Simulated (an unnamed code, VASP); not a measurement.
**SnSe in two plane-wave programs**

Wanted: the spread between two codes on one cell, functional and k mesh. The cell is generated by rule, not measured, and may not be a known phase. The cell is taken from a series of runs on this material, whose earlier steps may have relaxed, scaled, displaced or heated it; both programs get it as it stands.

Main program and level: unnamed code; plane waves, with VASP 6.6.1 beside it; PBEsol.

The structure was built from a prototype and need not be the compound's stable phase.

### Step 1. The structure

It takes space group I-42m (No. 121, tetragonal). Conventional cell: a = 6.659 Å, b = 6.659 Å, c = 13.319 Å, α = 90.00°, β = 90.00°, γ = 90.00°. Sn has 4 Se at 2.78 to 3.02 Å nearest. Nearest to Se lie 4 Sn at 2.88 Å. Se has 4 Sn at 2.78 to 3.02 Å nearest. Farther neighbours and most contacts between anions are not listed.

### Step 2. VASP: single point, PBEsol, pair 1

A single point takes one fixed geometry, so differences don't come from the geometry; what else differs is listed under the comparison.

Lines of VASP's logs that name or quote its potential files are left out.

File INCAR:

```
SYSTEM = SnSe
PREC = Accurate
ENCUT = 500
EDIFF = 1E-06
NELM = 120
ISMEAR = 1
SIGMA = 0.15
LREAL = .FALSE.
ALGO = Normal
GGA = PS
NBANDS = 49
LORBIT = 11
LWAVE = .FALSE.
LCHARG = .FALSE.
ISIF = 2
LASPH = .TRUE.
GGA_COMPAT = .FALSE.
KPAR = 2
```

File POSCAR:

```
SnSe
1.0
    0.0000000000      0.0000000000     -6.6592634289
    6.6592634289      0.0000000000      0.0000000000
    3.3296317145     -6.6592634289     -3.3296317145
Sn Se
4 4
Direct
    0.5089004654      0.4910995346      0.0000000000
    0.9910995346      0.0089004654      0.0000000000
    0.2589004654      0.7589004654      0.5000000000
    0.7410995346      0.2410995346      0.5000000000
    0.6250000000      0.6250000000      0.2500000000
    0.1250000000      0.1250000000      0.2500000000
    0.3509733187      0.8509733187      0.7980533626
    0.8990266813      0.3990266813      0.7019466374
```

File KPOINTS:

```
Automatic mesh
0
Gamma
6 6 6
0 0 0
```

PAW data sets: Sn_d and Se (PBE family, release 64).

Launch:

```console
$ mpirun -np 2 vasp_std
```

Numbers of over 12 decimals in the logs are rounded to 6 here.

The program printed:

```text
[banner, memory and clock lines left out]
running    2 mpi-ranks, on    1 nodes
 distrk:  each k-point on    1 cores,    2 groups
 distr:  one band on    1 cores,    1 groups

 POSCAR found type information on POSCAR SnSe
 POSCAR found :  2 types and       8 ions
|                                                                             |
|               ----> ADVICE to this user running VASP <----                  |
|                                                                             |
|     You enforced a specific xc type in the INCAR file but a different       |
|     [... a line on the potential file left out ...]
|     I HOPE YOU KNOW WHAT YOU ARE DOING!                                     |
|                                                                             |

 LDA part: xc-table for (Slater+PW92), standard interpolation
 POSCAR, INCAR and KPOINTS ok, starting setup
 FFT: planning ... GRIDC
 FFT: planning ... GRID_SOFT
 FFT: planning ... GRID
 WAVECAR not read
 entering main loop
       N       E                     dE             d eps       ncg     rms          rms(c)
DAV:   1     0.804318915711E+03    0.80432E+03   -0.35235E+04  3013   0.180E+03
DAV:   2     0.104310401089E+03   -0.70001E+03   -0.68091E+03  2956   0.499E+02
DAV:   3    -0.245481546515E+02   -0.12886E+03   -0.12244E+03  3578   0.191E+02
DAV:   4    -0.341692143169E+02   -0.96211E+01   -0.94236E+01  3428   0.512E+01
DAV:   5    -0.345441549640E+02   -0.37494E+00   -0.37375E+00  4147   0.101E+01    0.673E+00
DAV:   6    -0.333696128212E+02    0.11745E+01   -0.24815E+00  3958   0.653E+00    0.420E+00
DAV:   7    -0.333555332259E+02    0.14080E-01   -0.60133E-01  3799   0.214E+00    0.192E+00
DAV:   8    -0.333541193846E+02    0.14138E-02   -0.68232E-02  4095   0.157E+00    0.344E-01
DAV:   9    -0.333525582910E+02    0.15611E-02   -0.19180E-02  3839   0.670E-01    0.126E-01
DAV:  10    -0.333533892303E+02   -0.83094E-03   -0.20099E-03  3391   0.192E-01    0.499E-02
DAV:  11    -0.333536963991E+02   -0.30717E-03   -0.47008E-04  3735   0.773E-02    0.149E-02
DAV:  12    -0.333537247443E+02   -0.28345E-04   -0.92146E-05  3798   0.403E-02    0.920E-03
DAV:  13    -0.333537257754E+02   -0.10311E-05   -0.23284E-05  3967   0.249E-02    0.304E-03
DAV:  14    -0.333537264277E+02   -0.65239E-06   -0.30664E-06  2656   0.933E-03
   1 F= -.33353726E+02 E0= -.33354879E+02  d E =0.345809E-02
```

OUTCAR, selected parts (step 2):

```text
ion  position               nearest neighbor table
   1  0.509  0.491  0.000-   7 2.78   6 2.88   5 2.88   8 3.02
   2  0.991  0.009  0.000-   7 2.78   5 2.88   6 2.88   8 3.02
   3  0.259  0.759  0.500-   8 2.78   6 2.88   5 2.88   7 3.02
   4  0.741  0.241  0.500-   8 2.78   6 2.88   5 2.88   7 3.02
   5  0.625  0.625  0.250-   2 2.88   4 2.88   3 2.88   1 2.88
   6  0.125  0.125  0.250-   1 2.88   4 2.88   3 2.88   2 2.88
   7  0.351  0.851  0.798-   2 2.78   1 2.78   4 3.02   3 3.02
   8  0.899  0.399  0.702-   3 2.78   4 2.78   1 3.02   2 3.02

  LATTYP: Found a body centered tetragonal cell.
 ALAT       =     6.6592634289
 C/A-ratio  =     2.0000000000

 Subroutine GETGRP returns: Found  8 space group operations
 (whereof  2 operations were pure point group operations)

The static configuration has the point symmetry C_1h.
 The point group associated with its full space group is D_2d.

 Found     30 irreducible k-points:

   k-points           NKPTS =     30   k-points in BZ     NKDIM =     30   number of bands    NBANDS=     49

   dimension x,y,z NGX =    50 NGY =   50 NGZ =   60
   dimension x,y,z NGXF=   100 NGYF=  100 NGZF=  120

   ENCUT  =  500.0 eV  36.75 Ry    6.06 a.u.  12.14 12.14 14.87*2*pi/ulx,y,z

   NELECT =      80.0000    total number of electrons

 k-points in reciprocal lattice and weights: Automatic mesh
   0.00000000  0.00000000  0.00000000       0.005
   0.16666667  0.00000000  0.00000000       0.037
   0.33333333  0.00000000  0.00000000       0.037
   0.50000000  0.00000000  0.00000000       0.019
   0.16666667  0.16666667  0.00000000       0.037
   0.33333333  0.16666667  0.00000000       0.074
   0.50000000  0.16666667  0.00000000       0.074
  -0.33333333  0.16666667 -0.00000000       0.074
  -0.16666667  0.16666667  0.00000000       0.019
[...]
-0.16666667 -0.16666667  0.33333333       0.019
   0.00000000  0.00000000  0.50000000       0.005

 average (electrostatic) potential at core
       1-104.0005       2-104.0005       3-104.0005       4-104.0005       5 -55.1318
       6 -55.1318       7 -55.0662       8 -55.0662

 E-fermi :   3.0127

 k-point     1 :       0.0000    0.0000    0.0000
  band No.  band energies     occupation
    ...
     37       0.7986      2.00000
     38       2.3993      2.00000
     39       2.9171      1.87170
     40       3.0574      0.51902
     41       3.0574      0.51902
     42       4.4940     -0.00000
     43       4.6372     -0.00000
     44       4.6949     -0.00000
     45       4.7279     -0.00000
     46       4.7279     -0.00000
    ...

 k-point     2 :       0.1667    0.0000    0.0000
  band No.  band energies     occupation
    ...
     36       0.7091      2.00000
     37       1.0186      2.00000
     38       2.5463      2.00010
     39       2.7782      2.04956
     40       2.8545      2.05975
     41       3.1957     -0.07091
     42       4.3468     -0.00000
     43       4.4802     -0.00000
     44       4.6498     -0.00000
     45       4.7848     -0.00000
    ...

 k-point     3 :       0.3333    0.0000    0.0000
  band No.  band energies     occupation
    ...
     36       0.4909      2.00000
     37       1.4817      2.00000
     38       2.4222      2.00000
     39       2.4737      2.00000
     40       2.7672      2.04277
     41       3.9252     -0.00000
     42       4.0553     -0.00000
     43       4.3264     -0.00000
     44       4.9020     -0.00000
     45       5.1698     -0.00000
    ...

  Total       -0.7117323     -0.1072249     -0.7117323      0.0000000     -0.0000000      0.0000000
  in kB       -3.8614343     -0.5817383     -3.8614343      0.0000000     -0.0000000      0.0000000
  external PRESSURE =      -2.7682023 kB  Pullay stress =       0.0000000 kB

  energy-cutoff  :      500.00
  volume of cell :      295.31
      direct lattice vectors                 reciprocal lattice vectors
     0.000000000  0.000000000 -6.659263429     0.000000000  0.075083379 -0.150166758
     6.659263429  0.000000000  0.000000000     0.150166758  0.075083379  0.000000000
     3.329631715 -6.659263429 -3.329631715     0.000000000 -0.150166758  0.000000000

 POSITION                                       TOTAL-FORCE (eV/Angst)
 -----------------------------------------------------------------------------------
      3.27036      0.00000     -3.38890        -0.055732     -0.070515     -0.055732
      0.05927      0.00000     -6.59999         0.055732     -0.070515      0.055732
      6.71853     -3.32963     -3.38890         0.055732      0.070515     -0.055732
      3.27036     -3.32963     -6.59999        -0.055732      0.070515      0.055732
      4.99445     -1.66482     -4.99445        -0.000000      0.000000      0.000000
      1.66482     -1.66482     -1.66482        -0.000000      0.000000      0.000000
      8.32408     -5.31445     -4.99445         0.000000     -0.166625     -0.000000
      4.99445     -4.67445     -8.32408        -0.000000      0.166625      0.000000
 -----------------------------------------------------------------------------------
    total drift:                                0.000005     -0.000001     -0.000005

  FREE ENERGIE OF THE ION-ELECTRON SYSTEM (eV)
  ---------------------------------------------------
  free  energy   TOTEN  =       -33.3537264277 eV

  energy  without entropy=      -33.3571845214  energy(sigma->0) =      -33.35487913

 total charge
# of ion       s       p       d       tot
------------------------------------------
    1        1.393   0.698   9.974  12.066
    2        1.393   0.698   9.974  12.066
    3        1.393   0.698   9.974  12.066
    4        1.393   0.698   9.974  12.066
    5        1.488   2.284   0.019   3.791
    6        1.488   2.284   0.019   3.791
    7        1.488   2.288   0.019   3.794
    8        1.488   2.288   0.019   3.794
--------------------------------------------------
tot         11.525  11.936  39.972  63.433

[... 3 further parts left out ...]
```

The run ends at a pressure of -0.28 GPa, with forces up to 0.17 eV/Å.

### Step 3. The unnamed code: single point, PBEsol, pair 1

The unnamed code runs on its default PAW (the set named soft_2) files.

The same cell, functional, mesh and smearing now go to the unnamed code, which takes its cutoff from its data sets.

File input.yaml:

```yaml
crystal:
  lattice:
    - [0.0, 0.0, -6.6592634289]
    - [6.6592634289, 0.0, 0.0]
    - [3.3296317145, -6.6592634289, -3.3296317145]
  atoms:
    - { symbol: Sn, position: [0.5089004654, 0.4910995346, 0.0] }
    - { symbol: Sn, position: [-0.0089004654, 0.0089004654, 0.0] }
    - { symbol: Sn, position: [0.2589004654, 0.7589004654, 0.5] }
    - { symbol: Sn, position: [0.7410995346, 0.2410995346, 0.5] }
    - { symbol: Se, position: [0.625, 0.625, 0.25] }
    - { symbol: Se, position: [0.125, 0.125, 0.25] }
    - { symbol: Se, position: [0.3509733187, 0.8509733187, 0.7980533626] }
    - { symbol: Se, position: [0.8990266813, 0.3990266813, 0.7019466374] }
kpoints:
  mp_grid: { grid: [6, 6, 6] }
hamiltonian:
  xc: pbesol
scf:
  occupations: { method: methfessel_paxton, width: 0.15 }
output:
  forces: true
  stress: true
  eigenvalues: true
  write_density: true
  write_potential: true
  elf: true
  volumetric_format: npy
```

Launch:

```console
$ dft run input.yaml --threads 4 --pin off --max-ram 7168MiB --backend cpu --events-out ev --progress --plain --runs-dir out
```

The program printed:

```text
Engine: dft, aarch64-unknown-linux-gnu
Pseudopotentials: kind: paw
Pseudopotential: Sn, paw, valence charge 14, recommended cutoff 420 eV (normal), Sn.paw
Pseudopotential: Se, paw, valence charge 16, recommended cutoff 420 eV (normal), Se.paw
Functional definition: PBEsol
  exchange = pbesol_x
  correlation = pbesol_c
Crystal: 8 atoms, lattice volume = 295.310 Å³
Basis set: ecut = 420 eV, 5783 PW (Γ), exchange–correlation on 90×90×120 points (8 copies of the dense FFT grid, shifted against one another)
Bands: 72, of which v1, the nominal top of the filled ones, is band 60 counted from 1 (59 counted from 0)
Symmetry: 8 space group operations
Space group: I-42m (ITA 121), of the structure as read, at distance tolerance 6.7e-5 Å
k-points: 30 of 216 (time reversal used)
Non-local potential: Sn, projectors of the file, l = 0: 2, l = 1: 2, l = 2: 2, l = 3: 2
Non-local potential: Se, projectors of the file, l = 0: 2, l = 1: 2, l = 2: 3, l = 3: 1
PAW form: soft (Blöchl's): semilocal exchange-correlation on the pseudo side does not see the compensation charge
PAW frozen core: Sn, regenerated for the run's functional, and the local potential with it (the file was generated under x = pbe(κ = 0.804, μ = 0.219515), c = pbe(β = 0.066725))
PAW frozen core: Se, regenerated for the run's functional, and the local potential with it (the file was generated under x = pbe(κ = 0.804, μ = 0.219515), c = pbe(β = 0.066725))
PAW one-centre angular grid: Sn, 590 points (default); XC on 64 Gauss nodes
PAW one-centre angular grid: Se, 590 points (default); XC on 64 Gauss nodes
Initial density: superposition of atomic densities (neutral atoms: chi_scale 0, normalization atom), corrected by the library's trained network
Initial wavefunctions: pseudopotential atomic-orbital guess
Functional: x = pbesol(κ = 0.804, μ = 0.123457), c = pbesol(β = 0.046)
SCF iter   1: F=—  HF=-45496.864557 eV  |F-HF|=—  |Δ(HF+E_count)|=         —  Δρ=1.61e-3  dr2=5.97e-3  ethr=1.77e-3  ⟨swp⟩=6.4  Hψ=7920  notcnv=0
preconditioner: auto → none  [metal: Δε(μ)=0.053 eV  Ē_g=7.960 eV  σ=0.150 eV  W_gap=0.29  n_scr=68 (ndim 8)  ℏωp=13.7 eV  f_vac=0.181  D(μ)=0.86/eV (n_scr^D=0)  sad-step TF]
SCF iter   2: F=—  HF=-45496.859904 eV  |F-HF|=—  |Δ(HF+E_count)|=   4.65e-3  S|Δr|=    0.00e0  Δρ=1.07e-3  dr2=3.57e-3  ethr=4.97e-6  ⟨swp⟩=2.0  Hψ=4293  notcnv=0
SCF iter   3: F=—  HF=-45496.862433 eV  |F-HF|=—  |Δ(HF+E_count)|=   2.53e-3  S|Δr|=    0.00e0  Δρ=9.30e-4  dr2=5.09e-3  ethr=2.97e-6  ⟨swp⟩=2.1  Hψ=3226  notcnv=0
SCF iter   4: F=—  HF=-45496.860717 eV  |F-HF|=—  |Δ(HF+E_count)|=   1.72e-3  S|Δr|=    0.00e0  Δρ=1.61e-4  dr2=1.08e-4  ethr=2.97e-6  ⟨swp⟩=3.0  Hψ=3865  notcnv=0
SCF iter   5: F=—  HF=-45496.860898 eV  |F-HF|=—  |Δ(HF+E_count)|=   1.81e-4  S|Δr|=    0.00e0  Δρ=1.83e-4  dr2=8.51e-5  ethr=9.01e-8  ⟨swp⟩=2.0  Hψ=3221  notcnv=0
SCF iter   6: F=—  HF=-45496.860814 eV  |F-HF|=—  |Δ(HF+E_count)|=   8.40e-5  S|Δr|=    0.00e0  Δρ=4.69e-5  dr2=1.02e-5  ethr=7.09e-8  ⟨swp⟩=2.0  Hψ=3219  notcnv=0
SCF iter   7: F=—  HF=-45496.860812 eV  |F-HF|=—  |Δ(HF+E_count)|=   2.22e-6  S|Δr|=    0.00e0  Δρ=1.93e-5  dr2=2.99e-6  ethr=8.48e-9  ⟨swp⟩=2.0  Hψ=3229  notcnv=0
SCF iter   8: F=—  HF=-45496.860812 eV  |F-HF|=—  |Δ(HF+E_count)|=   1.57e-7  S|Δr|=    0.00e0  Δρ=9.78e-6  dr2=4.55e-7  ethr=2.49e-9  ⟨swp⟩=2.0  Hψ=3221  notcnv=0
SCF iter   9: F=-45496.860812 eV  HF=-45496.860812 eV  |F-HF|=7.40e-8  |Δ(HF+E_count)|=   6.30e-8  S|Δr|=    0.00e0  Δρ=5.18e-6  dr2=8.13e-8  ethr=8.33e-11  ⟨swp⟩=12.3  Hψ=14985  notcnv=0
SCF 1 converged in 9 iterations: F = -45496.860812 eV  dr2 = 8.13e-8
  greatest PAW one-centre occupation: 1.000 electrons in one spin orbital (limit 2), on the Se atom at site 7 (counted from 0), in its partial waves of l = 2
SCF converged after 9 iterations
Stability not checked: this state was not tested for a lower state beside it, because cold or Methfessel-Paxton smearing, or corrected tetrahedra, fill the levels in a way that the test cannot read (fill_not_monotonic; see scf.lower_state_search)
Free energy (F): -45496.860812 eV
Harris-Foulkes:  -45496.860812 eV  (|F-HF|=7.40e-8)
Internal energy: -45496.864260 eV  (E = F + TS)
E sigma→0 (E₀):  -45496.861674 eV
Entropy (-TS):   0.003448 eV (0.431 meV/atom)
Fermi energy:    5.588253 eV
--- Per-component energies (eV) ---
  E_band       = -2315.927605
  E_kinetic    = 1212.231978
  E_local      = -16376.823756  (includes V_loc(G=0)·N_el)
  E_nonlocal   = -2495.580746
  E_hartree    = 8321.073591
  E_xc         = -1930.221719
  E_vxc        = -777.670787  (∫ρ·V_xc dr)
  E_paw        = -23714.646837  (= ΣΔE_a)
  E_vpaw       = -520.210894  (= ΣTr[D̂ρ^β])
  E_aug_tail   = -0.002394  (compensation charges beyond the density's cutoff)
  E_ewald      = -10518.067536
  E_core_change = 5.173161  (= ΣΔE_core)
  E_smearing   = 0.003448  (= −TS)
  E_closure    = -0.000000  (closes the sum)
  Σ components = -45496.860812   (vs F -45496.860812, Δ=0.00e0)
--- Forces (eV/Å), atoms counted from 1 ---
  atom   1  Sn    -0.04874125    -0.07266300    -0.04874125
  atom   2  Sn     0.04874125    -0.07266300     0.04874125
  atom   3  Sn     0.04874125     0.07266300    -0.04874125
  atom   4  Sn    -0.04874125     0.07266300     0.04874125
  atom   5  Se    -0.00000000     0.00000000     0.00000000
  atom   6  Se    -0.00000000     0.00000000    -0.00000000
  atom   7  Se     0.00000000    -0.17517714    -0.00000000
  atom   8  Se    -0.00000000     0.17517714     0.00000000
  max |Σ_I F_I| component: 8.33e-17 eV/Å
--- Stress (GPa, compression-positive) ---
       -0.407816      -0.000000       0.000000
       -0.000000      -0.065153       0.000000
        0.000000       0.000000      -0.407816
  P = ⅓ Tr σ = -0.2936 GPa (-2.936 kbar)
--- Band table (eV; the first three rows and the last of 30) ---
  k-point 0: bands = [... 56 lower, 3.3752, 4.9760, 5.4949, 5.6310, 5.6310, 7.0748, 7.2142, 7.2724, ... 8 higher]
  k-point 1: bands = [... 56 lower, 3.6183, 4.9511, 5.4717, 5.4717, 5.5348, 6.5244, 6.6139, 6.8953, ... 8 higher]
  k-point 2: bands = [... 56 lower, 4.1211, 4.8300, 5.1427, 5.1427, 5.6283, 5.8398, 6.1168, 6.4497, ... 8 higher]
  k-point 29: bands = [... 56 lower, 3.8771, 3.9107, 4.4557, 4.4696, 7.4150, 7.4562, 7.6028, 7.7936, ... 8 higher]
```

Elapsed: 17 s, on 4 threads of Arm Neoverse V2, shared host.

The run ends at a pressure of -0.29 GPa, with forces up to 0.18 eV/Å.

### Step 4. Side by side

Known differences besides the potentials themselves: the data sets hold 120 valence electrons in the unnamed code (on its default PAW (the set named soft_2) files) and 80 in VASP; the cutoff is 420 eV in the unnamed code and 500 eV in VASP; the unnamed code makes its cores anew for this functional, VASP keeps those of its PBE data sets. Total energies have different zeros and are not compared.

The two programs side by side:

```
      quantity  unnamed  VASP  difference
pressure (GPa)   -0.29  -0.28       -0.02
```

Forces (eV/Å; atoms numbered as in POSCAR):

```
atom         unnamed x, y, z            VASP x, y, z
 Sn1  -0.049, -0.073, -0.049  -0.056, -0.071, -0.056
 Sn2    0.049, -0.073, 0.049    0.056, -0.071, 0.056
 Sn3    0.049, 0.073, -0.049    0.056, 0.071, -0.056
 Sn4    -0.049, 0.073, 0.049    -0.056, 0.071, 0.056
 Se5     0.000, 0.000, 0.000     0.000, 0.000, 0.000
 Se6     0.000, 0.000, 0.000     0.000, 0.000, 0.000
 Se7    0.000, -0.175, 0.000    0.000, -0.167, 0.000
 Se8     0.000, 0.175, 0.000     0.000, 0.167, 0.000
```

The forces differ by 4.8 meV/Å r.m.s., which is 7.4 % of the r.m.s. force of 0.065 eV/Å (both taken over all components).

[end of part 1 of 2]

[Lines on the potential files, build, host, timing and source positions are cut from VASP's logs without a mark.]

[Logs are printed without paths, hosts, clocks, repeated set-up lines and the standing remarks that a program may print on its own settings, such as how far it seeks lower states.]

[Hosts, paths, dates, database ids (printed as entryN), source tags and the programs' standing remarks are cut or masked in the printed files.]

[VASP runs that did not converge can be left out without a line of their own.]
